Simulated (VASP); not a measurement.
# Na3TeBr (Pm-3m) in VASP: notebook

Na3TeBr is run at these levels: PBEsol; tasks: single point.

Everything below comes from runs of VASP 6.6.1. Logs are shortened: lines on timing, memory, paths and dates and some standing lists are left out, and cuts for length are marked.

## Step 1: The cell of the first run

It takes space group Pm-3m (No. 221, cubic). The conventional cell has a = 5.728 Å, b = 5.728 Å, c = 5.728 Å, α = 90.00°, β = 90.00°, γ = 90.00°. Br (site symmetry m-3m) has 12 Na at 4.05 Å and 8 Te at 4.96 Å within 5.3 Å. Te (site symmetry m-3m) has 6 Na at 2.86 Å within 3.8 Å. Within 3.8 Å of Na (site symmetry 4/mmm) lie 2 Te at 2.86 Å.

## Step 2: Single point, PBEsol

Input file INCAR:

```
ALGO = Normal
EDIFF = 1E-6
ENCUT = 500
GGA = PS
GGA_COMPAT = F
ISIF = 2
ISMEAR = 0
LASPH = T
LCHARG = F
LREAL = F
LWAVE = F
NBANDS = 25
NELM = 120
PREC = Accurate
SIGMA = 0.02
```

Input file KPOINTS:

```
k-points
0
Gamma
  3 3 3
```

Input file POSCAR:

```
Na3TeBr
1.0
    5.7278271362      0.0000000000      0.0000000000
    0.0000000000      5.7278271362      0.0000000000
    0.0000000000      0.0000000000      5.7278271362
Br Te Na
1 1 3
Direct
    0.0000000000      0.0000000000      0.0000000000
    0.5000000000      0.5000000000      0.5000000000
    0.5000000000      0.5000000000      0.0000000000
    0.0000000000      0.5000000000      0.5000000000
    0.5000000000      0.0000000000      0.5000000000
```

Potentials or basis: VASP PAW PBE potentials, release 64 (Br, Te, Na_pv).

Run with:

```console
> cat potpaw_PBE.64/Br/POTCAR potpaw_PBE.64/Te/POTCAR potpaw_PBE.64/Na_pv/POTCAR > POTCAR
> mpirun -np 1 vasp_std > vasp.out
```

OUTCAR:

```text
EDIFF = 1E-6
   ENCUT = 500
   GGA = PS
   ISIF = 2
   ISMEAR = 0
   LASPH = T
   LREAL = F
   NELM = 120
   PREC = Accurate

 ion  position               nearest neighbor table
   1  0.000  0.000  0.000-
   2  0.500  0.500  0.500-   3 2.86   4 2.86   5 2.86   3 2.86   5 2.86   4 2.86
   3  0.500  0.500  0.000-   2 2.86   2 2.86
   4  0.000  0.500  0.500-   2 2.86   2 2.86
   5  0.500  0.000  0.500-   2 2.86   2 2.86

  LATTYP: Found a simple cubic cell.
 ALAT       =     5.7278271362

  Lattice vectors:

 A1 = (   5.7278271362,   0.0000000000,   0.0000000000)
 A2 = (   0.0000000000,   5.7278271362,   0.0000000000)
 A3 = (   0.0000000000,   0.0000000000,   5.7278271362)

Analysis of symmetry for initial positions (statically):
=====================================================================
 Subroutine PRICEL returns:
 Original cell was already a primitive cell.

 Routine SETGRP: Setting up the symmetry group for a
 simple cubic supercell.

 Subroutine GETGRP returns: Found 48 space group operations
 (whereof 48 operations were pure point group operations)
 out of a pool of 48 trial point group operations.

The static configuration has the point symmetry O_h .

Analysis of symmetry for dynamics (positions and initial velocities):
=====================================================================
 Subroutine PRICEL returns:
 Original cell was already a primitive cell.

 Routine SETGRP: Setting up the symmetry group for a
 simple cubic supercell.

 Subroutine GETGRP returns: Found 48 space group operations
 (whereof 48 operations were pure point group operations)
 out of a pool of 48 trial point group operations.

The dynamic configuration has the point symmetry O_h .

 Subroutine INISYM returns: Found 48 space group operations
 (whereof 48 operations are pure point group operations),
 and found     1 'primitive' translations

----------------------------------------------------------------------------------------

                                     Primitive cell

  volume of cell :     187.9186

  direct lattice vectors                    reciprocal lattice vectors
     5.727827136  0.000000000  0.000000000     0.174586274  0.000000000  0.000000000
     0.000000000  5.727827136  0.000000000     0.000000000  0.174586274  0.000000000
[... 68 lines left out ...]
   ENCUT  =  500.0 eV  36.75 Ry    6.06 a.u.  10.44 10.44 10.44*2*pi/ulx,y,z
   NELM   =    120;   NELMIN=  2; NELMDL= -5     # of ELM steps
   EDIFF  = 0.1E-05   stopping-criterion for ELM
   LREAL  =      F    real-space projection
   EDIFFG = 0.1E-04   stopping-criterion for IOM
   NSW    =      0    number of steps for IOM
   IBRION =     -1    ionic relax: 0-MD 1-quasi-New 2-CG
   NFREE  =      0    steps in history (QN), initial steepest desc. (CG)
   ISIF   =      2    stress and relaxation
   ISYM   =      2    0-nonsym 1-usesym 2-fastsym
   POTIM  = 0.5000    time-step for ionic-motion
   TEBEG  =    0.0;   TEEND  =   0.0 temperature during run
   PSTRESS=    0.0 pullay stress
   NELECT =      34.0000    total number of electrons
   NUPDOWN=      -1.0000    fix difference up-down
   EMIN   =  10.00;   EMAX   =-10.00  energy-range for DOS
   EFERMI =   0.00;   METHOD = LEGACY
   ISMEAR =     0;   SIGMA  =   0.02  broadening in eV -4-tet -1-fermi 0-gaus
   EFERMI_NEDOS =   21; number of points for ismear=-14 and -15
   IALGO  =     38    algorithm
   IMIX   =      4    mixing-type and parameters
     AMIX     =   0.40;   BMIX     =  1.00
     AMIX_MAG =   1.60;   BMIX_MAG =  1.00
  volume/ion in A,a.u.               =      37.58       253.63
  Fermi-wavevector in a.u.,A,eV,Ry     =   0.925929  1.749753 11.664892  0.857345
  Thomas-Fermi vector in A             =   2.051837
   LORBIT       =      0    0 simple, 1 ext, 2 COOP (PROOUT), +10 PAW based schemes
   GGA     = PS    functional components
   LHFCALC =     F    Hartree Fock is set to
   AEXX    =    0.0000 exact exchange contribution
   IVDW    =     0    specifies the selected vdW correction
   LEPSILON=     F    determine dielectric tensor
   LRPA    =     F    only Hartree local field effects (RPA)
 non-spin polarized calculation
 Gauss-broadening in eV      SIGMA  =   0.02
  energy-cutoff  :      500.00
  volume of cell :      187.92
 maximum number of plane-waves:      4801
 NGX is ok and might be reduce to    42
   NGX = 21   NGY = 21   NGZ = 21

 number of electron      34.0000001 magnetization

 Free energy of the ion-electron system (eV)
  ---------------------------------------------------
  ext. energy  EPLUGINS =         0.00000000
  ---------------------------------------------------
  free energy    TOTEN  =       -14.11203376 eV

  energy without entropy =      -14.11203376  energy(sigma->0) =      -14.11203376

 E-fermi :  -0.7590     XC(G=0):  -6.7435

 val. band max:       -0.9461135491   @ k =   0.0000   0.0000   0.0000
 cond. band min:       1.4463096282   @ k =   0.0000   0.0000   0.0000
 fundamental gap:      2.3924231774
 Fermi energy:        -0.7589627391

 k-point     1 :       0.0000    0.0000    0.0000
  band No.  band energies     occupation
      1     -23.6308      2.00000
      2     -23.6308      2.00000
      3     -23.6308      2.00000
      4     -23.6284      2.00000
      5     -23.6284      2.00000
      6     -23.6284      2.00000
[... 101 lines left out ...]
     24       7.5020      0.00000
     25       7.7962      0.00000

------------------------ aborting loop because EDIFF is reached ----------------------------------------

  FORCE on cell =-STRESS in cart. coord.  units (eV):
  Direction    XX          YY          ZZ          XY          YZ          ZX
  --------------------------------------------------------------------------------------
  -------------------------------------------------------------------------------------
  Total        0.2886967      0.2886967      0.2886967     -0.0000000     -0.0000000      0.0000000
  in kB        2.4614026      2.4614026      2.4614026     -0.0000000     -0.0000000      0.0000000
  external PRESSURE =       2.4614026 kB  Pullay stress =       0.0000000 kB

 VOLUME and BASIS-vectors are now :
 -----------------------------------------------------------------------------
  energy-cutoff  :      500.00
  volume of cell :      187.92
      direct lattice vectors                 reciprocal lattice vectors
     5.727827136  0.000000000  0.000000000     0.174586274  0.000000000  0.000000000
     0.000000000  5.727827136  0.000000000     0.000000000  0.174586274  0.000000000
     0.000000000  0.000000000  5.727827136     0.000000000  0.000000000  0.174586274

 POSITION                                       TOTAL-FORCE (eV/Angst)
 -----------------------------------------------------------------------------------
      0.00000      0.00000      0.00000         0.000000      0.000000      0.000000
      2.86391      2.86391      2.86391         0.000000      0.000000      0.000000
      2.86391      2.86391      0.00000         0.000000      0.000000      0.000000
      0.00000      2.86391      2.86391         0.000000      0.000000      0.000000
      2.86391      0.00000      2.86391         0.000000      0.000000      0.000000
 -----------------------------------------------------------------------------------
    total drift:                                0.000000     -0.000000     -0.000000

  FREE ENERGIE OF THE ION-ELECTRON SYSTEM (eV)
  ---------------------------------------------------
  free  energy   TOTEN  =       -14.1120337562 eV

  energy  without entropy=      -14.1120337562  energy(sigma->0) =      -14.11203376
```

OSZICAR:

```text
N       E                     dE             d eps       ncg     rms          rms(c)
DAV:   1     0.258269153110E+03    0.25827E+03   -0.15406E+04   208   0.119E+03
DAV:   2     0.126960230173E+02   -0.24557E+03   -0.23511E+03   209   0.305E+02
DAV:   3    -0.140191169212E+02   -0.26715E+02   -0.26392E+02   239   0.107E+02
DAV:   4    -0.149563924077E+02   -0.93728E+00   -0.93443E+00   239   0.197E+01
DAV:   5    -0.149801347092E+02   -0.23742E-01   -0.23741E-01   278   0.341E+00    0.334E+00
DAV:   6    -0.142104117396E+02    0.76972E+00   -0.95432E-01   215   0.440E+00    0.198E+00
DAV:   7    -0.140907237711E+02    0.11969E+00   -0.43256E-01   239   0.265E+00    0.123E+00
DAV:   8    -0.141094755562E+02   -0.18752E-01   -0.27938E-02   243   0.121E+00    0.206E-01
DAV:   9    -0.141110424942E+02   -0.15669E-02   -0.32998E-03   264   0.403E-01    0.155E-01
DAV:  10    -0.141119216228E+02   -0.87913E-03   -0.15439E-03   243   0.166E-01    0.441E-02
DAV:  11    -0.141119885702E+02   -0.66947E-04   -0.25194E-04   230   0.951E-02    0.354E-02
DAV:  12    -0.141120286166E+02   -0.40046E-04   -0.75801E-05   202   0.481E-02    0.137E-02
DAV:  13    -0.141120328805E+02   -0.42638E-05   -0.57992E-06   232   0.148E-02    0.483E-03
DAV:  14    -0.141120337562E+02   -0.87571E-06   -0.22773E-06   178   0.674E-03
   1 F= -.14112034E+02 E0= -.14112034E+02  d E =-.117446E-40
```

stdout:

```text
POSCAR found type information on POSCAR BrTeNa
 POSCAR found :  3 types and       5 ions
 scaLAPACK will be used
 -----------------------------------------------------------------------------
|                                                                             |
|                                                                             |
|     You enforced a specific xc type in the INCAR file but a different       |
|     I HOPE YOU KNOW WHAT YOU ARE DOING!                                     |
|                                                                             |
 -----------------------------------------------------------------------------

 LDA part: xc-table for (Slater+PW92), standard interpolation
 POSCAR, INCAR and KPOINTS ok, starting setup
 FFT: planning ... GRIDC
 FFT: planning ... GRID_SOFT
 FFT: planning ... GRID
 WAVECAR not read
 entering main loop
```

It took 40 s on 1 thread of Intel Xeon 8259CL, shared host; peak memory 0.25 GiB.

What came out:

```
Free energy            : -14.1120 eV
Pressure               : 0.2 GPa
Band gap on the k mesh : 2.39 eV
```

Levels at points of the mesh, in eV from the valence-band top:
```csv
k point,band 15,band 16,band 17,band 18,band 19,band 20
"(0.00, 0.00, 0.00)",0.00,0.00,0.00,2.39,4.52,4.52
```

Caveat: the PAW data sets were made with another functional, which shifts forces and pressure a little; spin-orbit coupling is left out, which moves the levels of the heavy elements.

[end of part 1 of 2]
